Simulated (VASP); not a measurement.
# Ba16B (a cell with a defect) in VASP: molecular dynamics with PBE+D3(BJ)

Aim: the molecular dynamics of Ba16B (a cell with a defect) with PBE+D3(BJ).

All numbers are computed with VASP 6.6.1; they aren't measurements. Logs are shortened: lines on timing, memory, paths and dates and some standing lists are left out, and cuts for length are marked.

## (1) The cell of the first run

The cell holds a defect, 17 atoms: a = 10.040 Å, b = 10.040 Å, c = 10.040 Å, α = 90.00°, β = 90.00°, γ = 90.00°.

## (2) Molecular dynamics, PBE+D3(BJ)

Input file INCAR:

```
  PREC = Accurate
  ENCUT = 520
  EDIFF = 1E-5
  ISMEAR = -1
  SIGMA = 0.15
  LREAL = Auto
  LASPH = True
  NELM = 60
  ALGO = Normal
  ISIF = 2
  LWAVE = False
  LCHARG = True
  GGA = PE
  IVDW = 12
  IBRION = 0
  NSW = 40
  POTIM = 1.0
  TEBEG = 900.0
  TEEND = 900.0
  ISYM = 0
  NELMIN = 4
  RANDOM_SEED = 685208 0 0
  MDALGO = 3
  LANGEVIN_GAMMA = 50 50
```

Input file KPOINTS:

```
Automatic mesh
0
Gamma
  1 1 1
```

Input file POSCAR:

```
Ba16B
1.0
   10.0400000000      0.0000000000      0.0000000000
    0.0000000000     10.0400000000      0.0000000000
    0.0000000000      0.0000000000     10.0400000000
Ba B
16 1
Direct
   -0.0002806000     -0.0000040300     -0.0025217600
    0.4997322300     -0.0000081400     -0.0042336600
   -0.0009686800      0.4999661100      0.0018310300
    0.0052689300      0.0000522200      0.5004033100
    0.2501208700      0.2499211300      0.2533806900
    0.5012370000      0.4999629600      0.0018014700
    0.4995113000      0.0000499200      0.4975824900
    0.7506363600      0.2511985500      0.2480308700
   -0.0033329200      0.4999842900      0.4986680400
    0.2501250300      0.7501112600      0.2534778000
    0.2491271400      0.2464981600      0.7506113100
    0.5030024300      0.4999859900      0.4990407600
    0.7506394800      0.7487885700      0.2480321100
    0.7502852500      0.2532080300      0.7511156800
    0.2491294300      0.7532303500      0.7507692800
    0.7502826700      0.7468128600      0.7510944200
    0.2556460900     -0.0003324400      0.6253256600
```

Potentials or basis: VASP PAW PBE potentials, release 64 (Ba_sv, B).

On the command line:

```sh
cat potpaw_PBE.64/Ba_sv/POTCAR potpaw_PBE.64/B/POTCAR > POTCAR
mpirun -np 1 vasp_gam > vasp.out
```

OUTCAR:

```text
PREC = Accurate
   ENCUT = 520
   EDIFF = 1E-5
   ISMEAR = -1
   LREAL = Auto
   LASPH = True
   NELM = 60
   ISIF = 2
   GGA = PE
   IVDW = 12
   IBRION = 0
   NSW = 40
   POTIM = 1.0
   TEBEG = 900.0
   ISYM = 0
   NELMIN = 4
 IVDW          = 12

 ion  position               nearest neighbor table
   1  1.000  1.000  0.997-  11 4.31  15 4.31  16 4.34  14 4.34   8 4.35  13 4.35   5 4.38  10 4.38

   2  0.500  1.000  0.996-  11 4.30  15 4.30  16 4.34  14 4.34   8 4.37  13 4.37   5 4.39  10 4.39

   3  0.999  0.500  0.002-   8 4.31  13 4.31  14 4.33  16 4.33   5 4.36  10 4.36  15 4.37  11 4.38

   4  0.005  0.000  0.500-  17 2.81  11 4.29  15 4.30  10 4.30   5 4.30   8 4.39  13 4.40  14 4.40
                            16 4.40
   5  0.250  0.250  0.253-   4 4.30   7 4.31  12 4.34   9 4.34   3 4.36   6 4.36   1 4.38   2 4.39

   6  0.501  0.500  0.002-   8 4.32  13 4.32  14 4.33  16 4.33   5 4.36  10 4.36  15 4.38  11 4.39
[... 15 lines left out ...]
  14  0.750  0.253  0.751-   9 4.32  12 4.33   3 4.33   6 4.33   2 4.34   1 4.34   7 4.39   4 4.40

  15  0.249  0.753  0.751-  17 2.78   4 4.30   2 4.30   1 4.31   7 4.35   3 4.37   6 4.38   9 4.39
                            12 4.40
  16  0.750  0.747  0.751-   9 4.32  12 4.33   3 4.33   6 4.33   2 4.34   1 4.34   7 4.39   4 4.40

  17  0.256  1.000  0.625-   7 2.76  15 2.78  11 2.78   4 2.81

IMPORTANT INFORMATION: All symmetrisations will be switched off!
NOSYMM: (Re-)initialisation of all symmetry stuff for point group C_1.

----------------------------------------------------------------------------------------

                                     Primitive cell

  volume of cell :    1012.0481

  direct lattice vectors                    reciprocal lattice vectors
    10.040000000  0.000000000  0.000000000     0.099601594  0.000000000  0.000000000
     0.000000000 10.040000000  0.000000000     0.000000000  0.099601594  0.000000000
     0.000000000  0.000000000 10.040000000     0.000000000  0.000000000  0.099601594

  length of vectors
    10.040000000 10.040000000 10.040000000     0.099601594  0.099601594  0.099601594

  position of ions in fractional coordinates (direct lattice)
     0.999719400  0.999995970  0.997478240
     0.499732230  0.999991860  0.995766340
     0.999031320  0.499966110  0.001831030
     0.005268930  0.000052220  0.500403310
     0.250120870  0.249921130  0.253380690
     0.501237000  0.499962960  0.001801470
[... 9 lines left out ...]
     0.750282670  0.746812860  0.751094420
     0.255646090  0.999667560  0.625325660

  ion indices of the primitive-cell ions
   primitive index   ion index
                 1           1
                 2           2
                 3           3
                 4           4
                 5           5
                 6           6
[... 9 lines left out ...]
                16          16
                17          17

----------------------------------------------------------------------------------------

 KPOINTS: Automatic mesh

Automatic generation of k-mesh.
 Grid dimensions read from file:
 generate k-points for:    1    1    1

 Generating k-lattice:

  Cartesian coordinates                     Fractional coordinates (reciprocal lattice)
     0.099601594  0.000000000  0.000000000     1.000000000  0.000000000  0.000000000
     0.000000000  0.099601594  0.000000000     0.000000000  1.000000000  0.000000000
     0.000000000  0.000000000  0.099601594     0.000000000  0.000000000  1.000000000

  Length of vectors
     0.099601594  0.099601594  0.099601594

  Shift w.r.t. Gamma in fractional coordinates (k-lattice)
     0.000000000  0.000000000  0.000000000

 Subroutine IBZKPT returns following result:
 ===========================================

 Found      1 irreducible k-points:

 Following reciprocal coordinates:
            Coordinates               Weight
  0.000000  0.000000  0.000000      1.000000
   k-points           NKPTS =      1   k-points in BZ     NKDIM =      1   number of bands    NBANDS=     97
   number of dos      NEDOS =    301   number of ions     NIONS =     17
   total plane-waves  NPLWV = 512000
   dimension x,y,z NGX =    80 NGY =   80 NGZ =   80
   dimension x,y,z NGXF=   160 NGYF=  160 NGZF=  160
   ions per type =              16   1
   NGX,Y,Z   is equivalent  to a cutoff of  13.25, 13.25, 13.25 a.u.
   NGXF,Y,Z  is equivalent  to a cutoff of  26.49, 26.49, 26.49 a.u.
 SYSTEM =  unknown system
   PREC   = accura    normal or accurate (medium, high low for compatibility)
   ISTART =      0    job   : 0-new  1-cont  2-samecut
   ICHARG =      2    charge: 1-file 2-atom 10-const
   ISPIN  =      1    spin polarized calculation?
   LNONCOLLINEAR =      F non collinear calculations
   LSORBIT =      F    spin-orbit coupling
   LASPH  =      T    aspherical Exc in radial PAW
   ENCUT  =  520.0 eV  38.22 Ry    6.18 a.u.  18.67 18.67 18.67*2*pi/ulx,y,z
   NELM   =     60;   NELMIN=  4; NELMDL= -5     # of ELM steps
   EDIFF  = 0.1E-04   stopping-criterion for ELM
   LREAL  =      T    real-space projection
   EDIFFG = 0.1E-03   stopping-criterion for IOM
   NSW    =     40    number of steps for IOM
   IBRION =      0    ionic relax: 0-MD 1-quasi-New 2-CG
   NFREE  =      0    steps in history (QN), initial steepest desc. (CG)
   ISIF   =      2    stress and relaxation
   ISYM   =      0    0-nonsym 1-usesym 2-fastsym
   POTIM  = 1.0000    time-step for ionic-motion
   TEBEG  =  900.0;   TEEND  = 900.0 temperature during run
   PSTRESS=    0.0 pullay stress
   NELECT =     163.0000    total number of electrons
   NUPDOWN=      -1.0000    fix difference up-down
   EMIN   =  10.00;   EMAX   =-10.00  energy-range for DOS
   EFERMI =   0.00;   METHOD = LEGACY
   ISMEAR =    -1;   SIGMA  =   0.15  broadening in eV -4-tet -1-fermi 0-gaus
   EFERMI_NEDOS =   21; number of points for ismear=-14 and -15
   IALGO  =     38    algorithm
   IMIX   =      4    mixing-type and parameters
     AMIX     =   0.40;   BMIX     =  1.00
     AMIX_MAG =   1.60;   BMIX_MAG =  1.00
  volume/ion in A,a.u.               =      59.53       401.74
  Fermi-wavevector in a.u.,A,eV,Ry     =   0.890711  1.683200 10.794409  0.793367
  Thomas-Fermi vector in A             =   2.012437
   LORBIT       =      0    0 simple, 1 ext, 2 COOP (PROOUT), +10 PAW based schemes
   GGA     = PE    functional components
   LHFCALC =     F    Hartree Fock is set to
   AEXX    =    0.0000 exact exchange contribution
   IVDW    =    12    specifies the selected vdW correction
   LEPSILON=     F    determine dielectric tensor
   LRPA    =     F    only Hartree local field effects (RPA)
 molecular dynamics for ions
 non-spin polarized calculation
  energy-cutoff  :      520.00
  volume of cell :     1012.05
 maximum number of plane-waves:     13601
 NGX is ok and might be reduce to    80
   NGX = 37   NGY = 37   NGZ = 37

--------------------------------------- Ionic step        1  -------------------------------------------

 number of electron     162.9999994 magnetization

 Free energy of the ion-electron system (eV)
  ---------------------------------------------------
  ext. energy  EPLUGINS =         0.00000000
  ---------------------------------------------------
  free energy    TOTEN  =       -39.11207177 eV

  energy without entropy =      -37.84796610  energy(sigma->0) =      -38.48001894

------------------------ aborting loop because EDIFF is reached ----------------------------------------

 Edisp (eV)   -3.31953

 E8    (eV) :    -1.8953

  FORCE on cell =-STRESS in cart. coord.  units (eV):
  Direction    XX          YY          ZZ          XY          YZ          ZX
  --------------------------------------------------------------------------------------
  -------------------------------------------------------------------------------------
  Total      -6.77018    -6.67740    -9.70819     0.00105    -0.01033    -0.17003
  in kB     -10.71790   -10.57102   -15.36907     0.00166    -0.01635    -0.26917
  external pressure =      -12.22 kB  Pullay stress =        0.00 kB
[... 168 lines left out ...]
  ENERGY OF THE ELECTRON-ION-THERMOSTAT SYSTEM (eV)
  ---------------------------------------------------
% ion-electron   TOTEN  =       -42.429478  see above
  kinetic energy EKIN   =         2.021500
  kin. lattice  EKIN_LAT=         0.000000  (temperature  919.94 K)
  nose potential ES     =         0.000000
  nose kinetic   EPS    =         0.000000
  ---------------------------------------------------
  total energy   ETOTAL =       -40.407977 eV

[... ionic steps 4 to 37 ...]

--------------------------------------- Ionic step       38  -------------------------------------------

 number of electron     163.0000000 magnetization

------------------------ aborting loop because EDIFF is reached ----------------------------------------

 Edisp (eV)   -3.31903

 E8    (eV) :    -1.8950
[... 111 lines left out ...]
  ENERGY OF THE ELECTRON-ION-THERMOSTAT SYSTEM (eV)
  ---------------------------------------------------
% ion-electron   TOTEN  =       -42.011721  see above
  kinetic energy EKIN   =         1.502168
  kin. lattice  EKIN_LAT=         0.000000  (temperature  683.60 K)
  nose potential ES     =         0.000000
  nose kinetic   EPS    =         0.000000
  ---------------------------------------------------
  total energy   ETOTAL =       -40.509553 eV

--------------------------------------- Ionic step       40  -------------------------------------------

 number of electron     163.0000000 magnetization

 Free energy of the ion-electron system (eV)
  ---------------------------------------------------
  ext. energy  EPLUGINS =         0.00000000
  ---------------------------------------------------
  free energy    TOTEN  =       -38.70013217 eV

  energy without entropy =      -37.45689883  energy(sigma->0) =      -38.07851550

 E-fermi :   1.6907     XC(G=0):  -7.4338

 val. band max:        1.5830728558   @ k =   0.0000   0.0000   0.0000
 cond. band min:       1.7089826829   @ k =   0.0000   0.0000   0.0000
 fundamental gap:      0.1259098271
 Fermi energy:         1.6907383207

 k-point     1 :       0.0000    0.0000    0.0000
  band No.  band energies     occupation
      1     -27.2936      2.00000
      2     -27.2757      2.00000
      3     -27.2666      2.00000
      4     -27.2596      2.00000
      5     -27.2555      2.00000
      6     -27.2533      2.00000
[... 85 lines left out ...]
     92       2.3690      0.02150
     93       2.4086      0.01656
 [bands above 93 left out]

------------------------ aborting loop because EDIFF is reached ----------------------------------------

 Edisp (eV)   -3.31897

 E8    (eV) :    -1.8950

  FORCE on cell =-STRESS in cart. coord.  units (eV):
  Direction    XX          YY          ZZ          XY          YZ          ZX
  --------------------------------------------------------------------------------------
  -------------------------------------------------------------------------------------
  Total      -3.39508    -8.18632    -9.22480     0.18148     0.30091    -0.38231
  in kB      -5.37476   -12.95980   -14.60382     0.28729     0.47637    -0.60524
  external pressure =      -10.98 kB  Pullay stress =        0.00 kB
[... 38 lines left out ...]
  ENERGY OF THE ELECTRON-ION-THERMOSTAT SYSTEM (eV)
  ---------------------------------------------------
% ion-electron   TOTEN  =       -42.019105  see above
  kinetic energy EKIN   =         1.531607
  kin. lattice  EKIN_LAT=         0.000000  (temperature  697.00 K)
  nose potential ES     =         0.000000
  nose kinetic   EPS    =         0.000000
  ---------------------------------------------------
  total energy   ETOTAL =       -40.487497 eV
```

Run time: 40 min. Hardware: 1 thread of Intel Xeon Platinum 8559C (Emerald Rapids), shared host; peak memory 1.2 GiB.

Results:

- Dispersion energy per atom: -0.195 eV

Step by step:
| step | potential energy change (eV) | largest force (eV/Å) | pressure (GPa) | volume (Å³) | temperature (K) |
| --- | --- | --- | --- | --- | --- |
| 1 | 0.0000 | 0.0831 | -1.22 | 1012.05 | 877 |
| 2 | 0.0007 | 0.1157 | -1.22 | 1012.05 | 876 |
| 3 | 0.0021 | 0.1497 | -1.22 | 1012.05 | 920 |
| 4 | 0.0041 | 0.1757 | -1.22 | 1012.05 | 928 |
| 5 | 0.0062 | 0.1873 | -1.21 | 1012.05 | 881 |
| 6 | 0.0091 | 0.2063 | -1.21 | 1012.05 | 924 |
| 7 | 0.0125 | 0.2267 | -1.21 | 1012.05 | 1012 |
| 8 | 0.0167 | 0.2482 | -1.21 | 1012.05 | 1064 |
| 9 | 0.0209 | 0.2632 | -1.21 | 1012.05 | 1113 |
| 10 | 0.0259 | 0.2774 | -1.20 | 1012.05 | 1134 |
| 11 | 0.0320 | 0.3024 | -1.20 | 1012.05 | 1197 |
| 12 | 0.0398 | 0.3407 | -1.20 | 1012.05 | 1312 |
| 13 | 0.0488 | 0.3862 | -1.19 | 1012.05 | 1268 |
| 14 | 0.0583 | 0.4339 | -1.19 | 1012.05 | 1133 |
| 15 | 0.0693 | 0.4852 | -1.19 | 1012.05 | 1171 |
| 16 | 0.0814 | 0.5343 | -1.18 | 1012.05 | 1248 |
| 17 | 0.0950 | 0.5939 | -1.18 | 1012.05 | 1205 |
| 18 | 0.1082 | 0.6434 | -1.17 | 1012.05 | 1188 |
| 19 | 0.1220 | 0.6916 | -1.16 | 1012.05 | 1231 |
| 20 | 0.1358 | 0.7416 | -1.16 | 1012.05 | 1309 |
| 21 | 0.1508 | 0.7896 | -1.15 | 1012.05 | 1317 |
| 22 | 0.1635 | 0.8170 | -1.15 | 1012.05 | 1251 |
| 23 | 0.1760 | 0.8317 | -1.15 | 1012.05 | 1166 |
| 24 | 0.1891 | 0.8417 | -1.14 | 1012.05 | 1134 |
| 25 | 0.2047 | 0.8524 | -1.14 | 1012.05 | 1037 |
| 26 | 0.2197 | 0.8661 | -1.13 | 1012.05 | 997 |
| 27 | 0.2348 | 0.8750 | -1.13 | 1012.05 | 1001 |
| 28 | 0.2520 | 0.8955 | -1.13 | 1012.05 | 940 |
| 29 | 0.2718 | 0.9175 | -1.12 | 1012.05 | 901 |
| 30 | 0.2905 | 0.9380 | -1.12 | 1012.05 | 857 |
| 31 | 0.3096 | 0.9762 | -1.11 | 1012.05 | 798 |
| 32 | 0.3281 | 1.0178 | -1.11 | 1012.05 | 880 |
| 33 | 0.3511 | 1.0759 | -1.11 | 1012.05 | 1000 |
| 34 | 0.3740 | 1.1499 | -1.10 | 1012.05 | 973 |
| 35 | 0.3920 | 1.2099 | -1.10 | 1012.05 | 809 |
| 36 | 0.4105 | 1.2565 | -1.10 | 1012.05 | 760 |
| 37 | 0.4186 | 1.2569 | -1.10 | 1012.05 | 808 |
| 38 | 0.4220 | 1.2301 | -1.10 | 1012.05 | 750 |
| 39 | 0.4199 | 1.1853 | -1.10 | 1012.05 | 684 |
| 40 | 0.4125 | 1.1284 | -1.10 | 1012.05 | 697 |

Caveat: the k points lie up to 0.63 Å⁻¹ apart; spin-orbit coupling is left out, which moves the levels of the heavy elements.
